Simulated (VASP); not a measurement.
Level of theory: LDA (Ceperley-Alder, Perdew-Zunger), VASP's LDA PAW potentials (set 64) (plane waves; VASP).

VASP ran on this input.

**KPOINTS**
```
Automatic mesh
0
Gamma
9 9 5
0 0 0
```

### POSCAR
```
ZrSe2
1
    3.6953760857    -0.0000000000     0.0000000000
   -1.8476880428     3.2002897810     0.0000000000
    0.0000000000     0.0000000000     5.9320599053
Zr Se
1 2
Direct
  0.0000000000   0.0000000000   0.0000000000
  0.3333330000   0.6666670000   0.2550000000
  0.6666670000   0.3333330000   0.7450000000
```

### INCAR
```
# general
SYSTEM   =  ZrSe2
PREC     =  Normal
ENCUT    =  400
LREAL    =  .False.
LASPH    =  .True.

# electronic loop
EDIFF    =  1E-5
NELM     =  100
NELMIN   =  4
ALGO     =  Fast
LMAXMIX  =  4

# smearing
ISMEAR   =  0
SIGMA    =  0.05

# ions
IBRION   =  2
NSW      =  20
ISIF     =  2
EDIFFG   =  -0.03

# output
LWAVE    =  .False.
LCHARG   =  .False.
```

POTCAR, in this order: Zr_sv Se (LDA.64 set). Program: vasp_std.

### Question
What does the run give for the energy per atom (σ→0), band gap (on the k-mesh)?

### Answer

```json
{
  "energy per atom (σ→0)": "-7.218 eV/atom",
  "band gap (on the k-mesh)": "none (metal, semimetal or under 0.01 eV)"
}
```

### OSZICAR
```
...
DAV:   1    -0.216478435573E+02   -0.59615E-02   -0.20707E+00  1640   0.695E+00    0.822E-01
RMM:   2    -0.216533392926E+02   -0.54957E-02   -0.68993E-02  1630   0.143E+00    0.326E-01
RMM:   3    -0.216540236911E+02   -0.68440E-03   -0.83579E-03  1825   0.529E-01    0.183E-01
RMM:   4    -0.216540988478E+02   -0.75157E-04   -0.15117E-03  1837   0.208E-01    0.371E-02
RMM:   5    -0.216541227919E+02   -0.23944E-04   -0.37952E-04  1905   0.892E-02    0.266E-02
RMM:   6    -0.216541296982E+02   -0.69063E-05   -0.10058E-04  1676   0.446E-02    0.163E-02
RMM:   7    -0.216541308239E+02   -0.11258E-05   -0.21850E-05  1284   0.292E-02
   3 F= -.21654131E+02 E0= -.21653674E+02  d E =-.601973E-01
```

The compound is ZrSe2 in the 1T layered structure. This run relaxes the ions in a fixed cell. Symmetry was kept, so distortions that lower it aren't found.
